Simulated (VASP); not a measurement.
These are modified Becke-Johnson potential (mBJ) with spin-orbit coupling, VASP's PBE PAW potentials (set 64) (plane waves; VASP) values and carry that method's errors.

Input for VASP

INCAR:
```
SYSTEM=GaP
PREC=Accurate; ENCUT=400; LREAL=.FALSE.
LASPH=.TRUE.
EDIFF=1E-6; NELM=200; ALGO=Normal
LMAXMIX=4; LMIXTAU=.TRUE.
ISMEAR=0; SIGMA=0.05
METAGGA=MBJ; GGA_COMPAT=.FALSE.
MAGMOM=12*0; LSORBIT=.TRUE.
ISIF=0
LWAVE=.FALSE.; LCHARG=.FALSE.; LORBIT=11
```

**KPOINTS_OPT**
```
k-points along high-symmetry lines
15
Line-mode
Reciprocal
  0.000000   0.000000   0.000000 ! GAMMA
  0.500000   0.500000   0.000000 ! S

  0.000000   0.000000   0.000000 ! GAMMA
  0.000000   0.000000   0.500000 ! Z

  0.000000   0.000000   0.000000 ! GAMMA
  0.500000   0.000000   0.000000 ! X

  0.000000   0.000000   0.000000 ! GAMMA
  0.000000   0.500000   0.000000 ! Y

  0.000000   0.000000   0.000000 ! GAMMA
  0.500000   0.000000   0.500000 ! U

  0.000000   0.000000   0.000000 ! GAMMA
  0.000000   0.500000   0.500000 ! T

  0.500000   0.500000   0.000000 ! S
  0.500000   0.500000   0.500000 ! R

  0.000000   0.000000   0.500000 ! Z
  0.500000   0.500000   0.500000 ! R
```

POSCAR:
```
GaP
1.0
  3.8081845354   0.0000000000   0.0000000000
  0.0000000000   3.8081845354   0.0000000000
  0.0000000000   0.0000000000   5.4732344811
Ga P
2 2
direct
  0.0000000000   0.0000000000   0.0000000000
  0.5000000000   0.5000000000   0.5000000000
  0.5000000000   0.0000000000   0.2500000000
  0.0000000000   0.5000000000   0.7500000000
```

### KPOINTS
```
Automatic mesh
0
Gamma
6 6 4
0 0 0
```

POTCAR, in this order: Ga_d P (PBE.64 set). Program: vasp_ncl.

Output

OUTCAR:
```
 ion  position               nearest neighbor table
   1  0.000  0.000  0.000-   3 2.34   4 2.34   4 2.34   3 2.34
   2  0.500  0.500  0.500-   3 2.34   4 2.34   3 2.34   4 2.34
   3  0.500  0.000  0.250-   1 2.34   2 2.34   2 2.34   1 2.34
   4  0.000  0.500  0.750-   1 2.34   2 2.34   1 2.34   2 2.34
  LATTYP: Found a simple tetragonal cell.
 ALAT       =     3.8081845354
 C/A-ratio  =     1.4372293228
 Subroutine PRICEL returns following result:
  LATTYP: Found a body centered tetragonal cell.
 ALAT       =     3.8081845354
 C/A-ratio  =     1.4372293228
 Subroutine GETGRP returns: Found  8 space group operations
The static configuration has the point symmetry D_2d.
The dynamic configuration has the point symmetry D_2d.
The overall configuration has the point symmetry D_2d.
 Subroutine INISYM returns: Found  8 space group operations
 Subroutine IBZKPT returns following result:
 Found     36 irreducible k-points:

 Following reciprocal coordinates:
            Coordinates               Weight
  0.000000  0.000000  0.000000      1.000000
  0.166667  0.000000  0.000000      4.000000
  0.333333  0.000000  0.000000      4.000000
  0.500000  0.000000  0.000000      2.000000
  0.166667  0.166667  0.000000      4.000000
  0.333333  0.166667  0.000000      8.000000
  0.500000  0.166667  0.000000      4.000000
  0.333333  0.333333  0.000000      4.000000
  0.500000  0.333333  0.000000      4.000000
  0.500000  0.500000  0.000000      1.000000
  0.000000  0.000000  0.250000      2.000000
  0.166667  0.000000  0.250000      4.000000
 -0.166667  0.000000 -0.250000      4.000000
  0.333333  0.000000  0.250000      4.000000
 -0.333333  0.000000 -0.250000      4.000000
  0.500000  0.000000  0.250000      2.000000
  0.500000  0.000000 -0.250000      2.000000
  0.166667  0.166667  0.250000      8.000000
...
```

File OSZICAR:
```
       N       E                     dE             d eps       ncg     rms          rms(c)
DAV:   1     0.556156269578E+03    0.55616E+03   -0.14324E+04  3360   0.207E+03
DAV:   2     0.303597937258E+03   -0.25256E+03   -0.24514E+03  3424   0.510E+02
DAV:   3     0.262248067071E+03   -0.41350E+02   -0.39917E+02  3684   0.158E+02
DAV:   4     0.259848027713E+03   -0.24000E+01   -0.23870E+01  3912   0.388E+01
DAV:   5     0.259777497720E+03   -0.70530E-01   -0.70405E-01  4224   0.637E+00    0.801E+00
DAV:   6     0.261002450395E+03    0.12250E+01   -0.17865E+01  3556   0.529E+01    0.558E+00
DAV:   7     0.260963836605E+03   -0.38614E-01   -0.29127E+01  3324   0.254E+01    0.493E+00
DAV:   8     0.258107430981E+03   -0.28564E+01   -0.10151E+01  3620   0.155E+01    0.389E+00
DAV:   9     0.260462355948E+03    0.23549E+01   -0.23575E+00  3396   0.671E+00    0.272E+00
DAV:  10     0.261779438229E+03    0.13171E+01   -0.18317E+00  3652   0.728E+00    0.284E+00
DAV:  11     0.262179150311E+03    0.39971E+00   -0.36142E-01  3768   0.326E+00    0.432E+00
DAV:  12     0.262114594874E+03   -0.64555E-01   -0.71681E-02  3656   0.196E+00    0.465E+00
DAV:  13     0.262140953684E+03    0.26359E-01   -0.24797E-03  4364   0.393E-01    0.462E+00
DAV:  14     0.261930827917E+03   -0.21013E+00   -0.36596E-02  3320   0.110E+00    0.444E+00
DAV:  15     0.261275065267E+03   -0.65576E+00   -0.29500E-01  3200   0.331E+00    0.596E+00
DAV:  16     0.261081591877E+03   -0.19347E+00   -0.11291E-01  3844   0.152E+00    0.787E+00
DAV:  17     0.260986139076E+03   -0.95453E-01   -0.58209E-03  3660   0.564E-01    0.858E+00
DAV:  18     0.261344057891E+03    0.35792E+00   -0.26663E-02  3712   0.159E+00    0.649E+00
DAV:  19     0.261974636863E+03    0.63058E+00   -0.36382E-02  4060   0.209E+00    0.297E+00
DAV:  20     0.262439070408E+03    0.46443E+00   -0.42839E-02  3252   0.131E+00    0.138E+00
DAV:  21     0.262758079889E+03    0.31901E+00   -0.29822E-02  3804   0.930E-01    0.467E-01
DAV:  22     0.262891263904E+03    0.13318E+00   -0.24806E-02  3812   0.831E-01    0.546E-01
DAV:  23     0.262945772761E+03    0.54509E-01   -0.29154E-03  3744   0.393E-01    0.308E-01
DAV:  24     0.262988993447E+03    0.43221E-01   -0.16250E-03  3320   0.199E-01    0.735E-02
DAV:  25     0.262959004031E+03   -0.29989E-01   -0.34475E-03  3492   0.304E-01    0.110E-01
DAV:  26     0.262969898941E+03    0.10895E-01   -0.48072E-04  3728   0.155E-01    0.344E-02
DAV:  27     0.262956110962E+03   -0.13788E-01   -0.27875E-05  3992   0.444E-02    0.620E-02
DAV:  28     0.262958217968E+03    0.21070E-02   -0.21239E-05  3404   0.594E-02    0.488E-02
DAV:  29     0.262962730206E+03    0.45122E-02   -0.44782E-05  3656   0.397E-02    0.187E-02
DAV:  30     0.262964259463E+03    0.15293E-02   -0.28409E-05  3668   0.488E-02    0.186E-02
DAV:  31     0.262965417972E+03    0.11585E-02   -0.42211E-06  2916   0.128E-02    0.175E-02
DAV:  32     0.262966374622E+03    0.95665E-03   -0.60568E-07  2164   0.667E-03    0.149E-02
DAV:  33     0.262967434569E+03    0.10599E-02   -0.45466E-07  1760   0.637E-03    0.957E-03
DAV:  34     0.262968031962E+03    0.59739E-03   -0.81560E-07  2576   0.626E-03    0.551E-03
DAV:  35     0.262968656148E+03    0.62419E-03   -0.11705E-06  2368   0.608E-03    0.236E-03
DAV:  36     0.262969167560E+03    0.51141E-03   -0.10078E-07  1664   0.369E-03    0.526E-04
DAV:  37     0.262969175747E+03    0.81865E-05   -0.44657E-08  1664   0.231E-03    0.776E-04
DAV:  38     0.262969436946E+03    0.26120E-03   -0.45452E-08  1652   0.201E-03    0.131E-04
DAV:  39     0.262969511947E+03    0.75001E-04   -0.26206E-08  1656   0.140E-03    0.170E-04
DAV:  40     0.262969522133E+03    0.10186E-04   -0.59995E-09  1652   0.908E-04    0.180E-04
DAV:  41     0.262969523949E+03    0.18164E-05   -0.21513E-09  1644   0.486E-04    0.214E-04
DAV:  42     0.262969558259E+03    0.34310E-04   -0.11780E-09  1644   0.369E-04    0.235E-04
DAV:  43     0.262969558341E+03    0.81999E-07   -0.70696E-10  1644   0.247E-04
   1 F= 0.26296956E+03 E0= 0.26296956E+03  d E =-.219864E-16  mag=    -0.0000     0.0000    -0.0000
       N       E                     dE             ncg
       N       E                     dE             ncg
       N       E                     dE             ncg
       N       E                     dE             ncg
```

**OUTCAR**
```
------------------------ aborting loop because EDIFF is reached ----------------------------------------
  volume of cell :       79.37
      direct lattice vectors                 reciprocal lattice vectors
     3.808184535  0.000000000  0.000000000     0.262592317  0.000000000  0.000000000
     0.000000000  3.808184535  0.000000000     0.000000000  0.262592317  0.000000000
     0.000000000  0.000000000  5.473234481     0.000000000  0.000000000  0.182707319
  FREE ENERGIE OF THE ION-ELECTRON SYSTEM (eV)
  ---------------------------------------------------
  free  energy   TOTEN  =       262.9695583411 eV

  energy  without entropy=      262.9695583411  energy(sigma->0) =      262.96955834

     CMBJ =    1.0000

     CMBJA=   -0.0120

     CMBJB=    1.0230

     CMBJE=    0.5000

    CMBJ =    1.2197

 total charge

# of ion       s       p       d       tot
------------------------------------------
    1        0.745   0.729  10.028  11.502
    2        0.745   0.729  10.028  11.502
    3        0.992   1.597   0.000   2.589
    4        0.992   1.597   0.000   2.589
--------------------------------------------------
tot          3.474   4.652  20.055  28.182

 magnetization (x)

# of ion       s       p       d       tot
------------------------------------------
    1       -0.000  -0.000   0.000  -0.000
    2       -0.000  -0.000   0.000  -0.000
    3        0.000  -0.000   0.000  -0.000
    4        0.000  -0.000   0.000  -0.000
--------------------------------------------------
tot         -0.000  -0.000   0.000  -0.000

 magnetization (y)

# of ion       s       p       d       tot
------------------------------------------
    1        0.000  -0.000  -0.000  -0.000
    2        0.000  -0.000  -0.000  -0.000
    3       -0.000   0.000   0.000   0.000
    4       -0.000   0.000   0.000   0.000
--------------------------------------------------
tot          0.000   0.000  -0.000  -0.000

 magnetization (z)

# of ion       s       p       d       tot
------------------------------------------
    1       -0.000   0.000   0.000  -0.000
    2        0.000   0.000   0.000   0.000
    3        0.000   0.000   0.000   0.000
    4       -0.000   0.000   0.000   0.000
--------------------------------------------------
tot          0.000   0.000   0.000   0.000

 Ion:    1  E_soc:     -0.0110314

 Ion:    2  E_soc:     -0.0110314

 Ion:    3  E_soc:     -0.0008745

 Ion:    4  E_soc:     -0.0008745
```
(Selected blocks of OUTCAR.)

OUTCAR:
```
 val. band max:        4.7789886804   @ k =   0.0000   0.0000   0.0000

 cond. band min:       7.0749691571   @ k =   0.5000   0.5000   0.0000


 Fermi energy:         5.0520199155

 k-point     1 :       0.0000    0.0000    0.0000
  band No.  band energies     occupation
      1     -10.2086      1.00000
      2     -10.2086      1.00000
      3     -10.1581      1.00000
      4     -10.1581      1.00000
      5     -10.1564      1.00000
      6     -10.1564      1.00000
      7     -10.1219      1.00000
      8     -10.1219      1.00000
      9      -9.7532      1.00000
     10      -9.7532      1.00000
     11      -9.7509      1.00000
     12      -9.7509      1.00000
     13      -9.6480      1.00000
     14      -9.6480      1.00000
     15      -9.6471      1.00000
     16      -9.6471      1.00000
     17      -9.6456      1.00000
     18      -9.6456      1.00000
     19      -9.6294      1.00000
     20      -9.6294      1.00000
     21      -7.6780      1.00000
     22      -7.6780      1.00000
     23      -4.7784      1.00000
     24      -4.7784      1.00000
     25      -1.7936      1.00000
     26      -1.7936      1.00000
     27       2.1903      1.00000
     28       2.1903      1.00000
     29       2.2111      1.00000
     30       2.2111      1.00000
     31       4.6376      1.00000
     32       4.6376      1.00000
     33       4.7429      1.00000
     34       4.7429      1.00000
     35       4.7790      1.00000
     36       4.7790      1.00000
     37       7.1881      0.00000
     38       7.1881      0.00000
     39       7.4578      0.00000
     40       7.4578      0.00000
     41       7.8379      0.00000
     42       7.8379      0.00000
     43       9.2200      0.00000
     44       9.2200      0.00000

 k-point     2 :       0.1667    0.0000    0.0000
  band No.  band energies     occupation
      1     -10.2242      1.00000
      2     -10.1876      1.00000
      3     -10.1637      1.00000
      4     -10.1611      1.00000
...
```

mBJ is a potential without an energy functional, so only the levels count. The band edges printed above are those of the 6 × 6 × 4 mesh. Along the high-symmetry lines the conduction band's minimum is lower, 7.02 eV at (0.43, 0.43, 0), between Γ and S. The four-atom cell also folds an X point of the primitive zinc blende cell onto Γ, so the lowest empty level at Γ doesn't give a direct gap.

The compound is GaP in the zinc blende structure. This cell is a film held at an in-plane strain of -1 % and -1 %.
